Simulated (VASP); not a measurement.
Consider the following.

```yaml
crystal:
  lattice:
    - [4.73153, 0.00000, 0.00000]
    - [0.00000, 4.73153, 0.00000]
    - [0.00000, 0.00000, 4.73153]
  atoms:
    - { symbol: Si, position: [0.16233, 0.33767, 0.66233] }
    - { symbol: Si, position: [0.66233, 0.16233, 0.33767] }
    - { symbol: Si, position: [0.83767, 0.83767, 0.83767] }
    - { symbol: Si, position: [0.33767, 0.66233, 0.16233] }
    - { symbol: Ru, position: [0.87048, 0.62952, 0.37048] }
    - { symbol: Ru, position: [0.37048, 0.87048, 0.62952] }
    - { symbol: Ru, position: [0.12952, 0.12952, 0.12952] }
    - { symbol: Ru, position: [0.62952, 0.37048, 0.87048] }
```

Calculation: PBE GGA, VASP's PBE PAW potentials (set 64) (plane waves; VASP 6.6.1). Run with 480 eV cut-off, 8×8×8 Γ-centred mesh, Gaussian smearing of 0.050 eV, potentials Si Ru_pv.

Each row applies one change to this cell, which was relaxed at other settings and keeps the small stress of the first row; at a fixed cut-off the stress holds a Pulay part, so it need not integrate to ΔE exactly. Stress is in GPa, positive when the cell is compressed; gaps are those on the k-mesh, and 0.00 means metallic.

```
change                                                          ΔE (meV/atom)         σxx         σyy         σzz  largest shear component, with its sign (GPa)  largest force (eV/Å)    gap (eV)
--------------------------------------------------------------  -------------  ----------  ----------  ----------  --------------------------------------------  --------------------  ----------
none                                                                      0.0        0.58        0.58        0.58                                          0.00                 0.007        0.23
biaxial strain of +0.5 % in the xy plane with the ions relaxed            0.4       -1.72       -1.72       -1.05                                          0.00                 0.004        0.21
biaxial strain of -0.5 % in the xy plane with the ions relaxed            1.5        2.93        2.93        2.19                                          0.00                 0.005        0.22
biaxial strain of +1.0 % in the xy plane with the ions relaxed            2.7       -3.81       -3.80       -2.60                                          0.00                 0.001        0.19
biaxial strain of +1.5 % in the xy plane with the ions relaxed            6.7       -5.79       -5.75       -4.04                                          0.00                 0.002        0.17
biaxial strain of -1.5 % in the xy plane with the ions relaxed           10.6        8.23        8.26        5.92                                          0.00                 0.003        0.20
biaxial strain of +2.0 % in the xy plane with the ions relaxed           12.2       -7.64       -7.57       -5.39                                          0.00                 0.003        0.15
biaxial strain of -2.0 % in the xy plane with the ions relaxed           18.5       11.17       11.22        7.90                                          0.00                 0.004        0.18
biaxial strain of +2.5 % in the xy plane with the ions relaxed           19.4       -9.38       -9.28       -6.68                                          0.00                 0.005        0.12
biaxial strain of -2.5 % in the xy plane with the ions relaxed           28.9       14.30       14.39        9.98                                          0.00                 0.002        0.16
biaxial strain of +3.0 % in the xy plane with the ions relaxed     (withheld)  (withheld)  (withheld)  (withheld)                                    (withheld)            (withheld)  (withheld)
biaxial strain of -3.0 % in the xy plane with the ions relaxed     (withheld)  (withheld)  (withheld)  (withheld)                                    (withheld)            (withheld)  (withheld)
```

Task: Complete the blanks.

Result: 
- biaxial strain of +3.0 % in the xy plane with the ions relaxed, ΔE (meV/atom): 27.9
- biaxial strain of +3.0 % in the xy plane with the ions relaxed, σxx: -11.03
- biaxial strain of +3.0 % in the xy plane with the ions relaxed, σyy: -10.87
- biaxial strain of +3.0 % in the xy plane with the ions relaxed, σzz: -7.90
- biaxial strain of +3.0 % in the xy plane with the ions relaxed, largest shear component, with its sign (GPa): 0.00
- biaxial strain of +3.0 % in the xy plane with the ions relaxed, largest force (eV/Å): 0.001
- biaxial strain of +3.0 % in the xy plane with the ions relaxed, gap (eV): 0.10
- biaxial strain of -3.0 % in the xy plane with the ions relaxed, ΔE (meV/atom): 41.8
- biaxial strain of -3.0 % in the xy plane with the ions relaxed, σxx: 17.65
- biaxial strain of -3.0 % in the xy plane with the ions relaxed, σyy: 17.79
- biaxial strain of -3.0 % in the xy plane with the ions relaxed, σzz: 12.17
- biaxial strain of -3.0 % in the xy plane with the ions relaxed, largest shear component, with its sign (GPa): 0.00
- biaxial strain of -3.0 % in the xy plane with the ions relaxed, largest force (eV/Å): 0.004
- biaxial strain of -3.0 % in the xy plane with the ions relaxed, gap (eV): 0.14

Failed runs are left out, and for metals the shear rows, which the mesh's noise covers.

The compound is RuSi in the B20 structure.
